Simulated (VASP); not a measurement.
A convergence study with VASP on Gd (space group no. 194 when undisturbed): a few settings are varied, all else stays as given below, so the limit is that of these other settings. One atom is moved off its site, so that forces are finite.

```xyz
2
Lattice="1.8204 -3.1531 0.0000 1.8204 3.1531 0.0000 0.0000 0.0000 5.7973" Properties=species:S:1:pos:R:3 pbc="T T T"
Gd     1.8204     1.0510     1.4993
Gd     1.8204    -1.0510     4.3480
```
Starting moments (μB, in the order of the record's atoms Gd Gd): 7.0 7.0.

These are PBE GGA, VASP's PBE PAW potentials (set 64) (plane waves; VASP) values and carry that method's errors. The last row used: 300 eV cut-off, 16×16×10 Γ-centred mesh, first-order Methfessel-Paxton smearing of 0.010 eV, potentials Gd.

| setting | E (eV/atom) | pressure (GPa) | largest force (eV/Å) | moment (μB per two-atom cell) | irreducible k-points |
|---|---|---|---|---|---|
| SIGMA = 1.0 | -11.5123 | 0.42 | 0.129 | 14.683 | 264 |
| SIGMA = 0.5 | -11.5899 | -0.41 | 0.106 | 15.000 | 264 |
| SIGMA = 0.3 | -11.6216 | -0.31 | 0.104 | 15.173 | 264 |
| SIGMA = 0.2 | -11.6254 | 2.35 | 0.111 | 15.294 | 264 |
| SIGMA = 0.1 | -11.6225 | 0.14 | 0.124 | 15.342 | 264 |
| SIGMA = 0.05 | -11.6225 | -0.11 | 0.125 | 15.355 | 264 |
| SIGMA = 0.02 | -11.6225 | 1.01 | 0.124 | 15.368 | 264 |
| SIGMA = 0.01 | -11.6225 | -0.19 | 0.125 | 15.353 | 264 |

VASP warned of too few bands at SIGMA = 1.0, so that row is also short of bands. The pressure jumps at SIGMA = 0.2 and 0.02 have no counterpart in the energy or force. They are numerical scatter, not an effect of the smearing width, and the pressure column shows no convergence to better than about 1 to 2 GPa.

Left out are rungs that failed or repeat a setting and relaxations that didn't move; long series are thinned to 24 rows.

The structure is a typed Gd crystal (space group no. 194). The cell was not relaxed at this level, it is distorted from the ideal structure. The spin order is the one that the start imposed; others were not tried in this run.
